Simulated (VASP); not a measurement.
Here is the system:

```xyz
6
Lattice="4.6397 0.0000 0.0000 0.0000 4.6397 0.0000 0.0000 0.0000 3.0938" Properties=species:S:1:pos:R:3 pbc="T T T"
Zn     4.6397     4.6397     0.0000
Zn     2.3198     2.3198     1.5469
F      1.4069     1.4069     0.0000
F      3.7267     0.9130     1.5469
F      0.9130     3.7267     1.5469
F      3.2328     3.2328     3.0938
```

Calculation: LDA (Ceperley-Alder, Perdew-Zunger), VASP's LDA PAW potentials (set 64) (plane waves; VASP). Run with 520 eV cut-off, 5×5×7 Γ-centred mesh, Gaussian smearing of 0.010 eV, potentials Zn F.

Task: Give the electronic dielectric tensor ε∞ (DFPT, local fields included).

Result: 
```
2.55  0.00  0.00
0.00  2.55  0.00
0.00  0.00  2.65
```

Task: Give the Born effective charges.

Result: 
```tsv
atom	Z*xx	Z*yy	Z*zz	mean
Zn1	2.21	2.21	2.39	2.27
Zn2	2.21	2.21	2.39	2.27
F3	-1.10	-1.10	-1.20	-1.13
F4	-1.10	-1.10	-1.20	-1.13
F5	-1.10	-1.10	-1.20	-1.13
F6	-1.10	-1.10	-1.20	-1.13
```

Task: And the static tensor with the ions free?

Result: 
```
8.36  0.00  0.00
0.00  8.36  0.00
0.00  0.00  6.16
```

Task: Which frequencies do the optical Γ-point modes have (no LO-TO splitting)?

Result: 45, 114, 159 (×2), 238, 252 (×2), 261 (×2), 317, 361, 380, 413 (×2), 535 cm⁻¹.

The compound is ZnF2 in the rutile structure. It was relaxed first.
